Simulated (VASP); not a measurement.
# H₂O₂: screened Coulomb integrals of an active space by constrained RPA

H₂O₂, molecule in box, 4 atoms in the cell.

| Functional | Screened Coulomb integral, mean over all pairs of target states (eV) | Bare Coulomb integral, mean over all pairs (eV) | Screened exchange between different states, mean (eV) | Bare exchange between different states, mean (eV) | Time (s) |
|---|---|---|---|---|---|
| LDA | 7.39 | 8.99 | 0.08 | 0.09 | 105 |
| PBE | 7.34 | 8.92 | 0.07 | 0.08 | 104 |
| r2SCAN | 7.42 | 8.87 | 0.07 | 0.08 | 152 |
| PBE0 | 7.47 | 8.76 | 0.06 | 0.06 | 120 |
| HSE06 | 7.42 | 8.80 | 0.06 | 0.07 | 177 |

Limits: state 2 reaches far out, so the box's size bears on the integrals with it; the molecule sits in a small periodic box, and no larger one was tried.

## Input of the first row

INCAR.step1:
```
ENCUT = 420
PREC = Accurate
ISMEAR = -1
SIGMA = 0.02
LASPH = True
EDIFF = 1E-7
GGA = CA
ALGO = Normal
NELM = 150
LWAVE = True
LCHARG = False
```

INCAR.step2, as INCAR.step1 but for:
```
- ALGO = Normal
- NELM = 150
+ ALGO = Exact
+ NELM = 1
+ NBANDS = 127
+ LOPTICS = True
```

INCAR.step3:
```
ENCUT = 420
PREC = Accurate
ISMEAR = -1
SIGMA = 0.02
LASPH = True
GGA = CA
ALGO = CRPA
NBANDS = 128
ENCUTGW = 90
PRECFOCK = Fast
LOCALIZED_BASIS = BLOCH
LWAVE = False
LCHARG = False
NCRPA_BANDS = 7 8
NTARGET_STATES = 7 8
```

KPOINTS:
```
k-points
0
Gamma
  1 1 1
```

POSCAR:
```
HO
1.0
    5.7400000000      0.0000000000      0.0000000000
    0.0000000000      7.0900000000      0.0000000000
    0.0000000000      0.0000000000      6.1700000000
O H
2 2
Direct
    0.4356358900      0.4284203000      0.5242058300
    0.5288588900      0.6131170600      0.5527795700
    0.5529181200      0.3528349800      0.5949999900
    0.5643641100      0.6471650200      0.4050000100
```

Commands (each step's output is kept before the next begins):
```
cat potpaw_LDA.64/O_GW/POTCAR potpaw_LDA.64/H_GW/POTCAR > POTCAR
cp INCAR.step1 INCAR
mpirun -np 4 vasp_std > vasp.out
cp INCAR.step2 INCAR
mpirun -np 4 vasp_std > vasp.out
cp INCAR.step3 INCAR
mpirun -np 4 vasp_std > vasp.out
```

Changes of the last row against the first:
```
(all steps)
- GGA = CA
+ GGA = PE
+ LHFCALC = True
+ HFSCREEN = 0.2
- cat potpaw_LDA.64/O_GW/POTCAR potpaw_LDA.64/H_GW/POTCAR > POTCAR
+ cat potpaw_PBE.64/O_GW/POTCAR potpaw_PBE.64/H_GW/POTCAR > POTCAR
```

VASP 6.6.1 took 105 s on 4 cores (Intel Xeon Platinum 8488C (Sapphire Rapids)), a shared host.
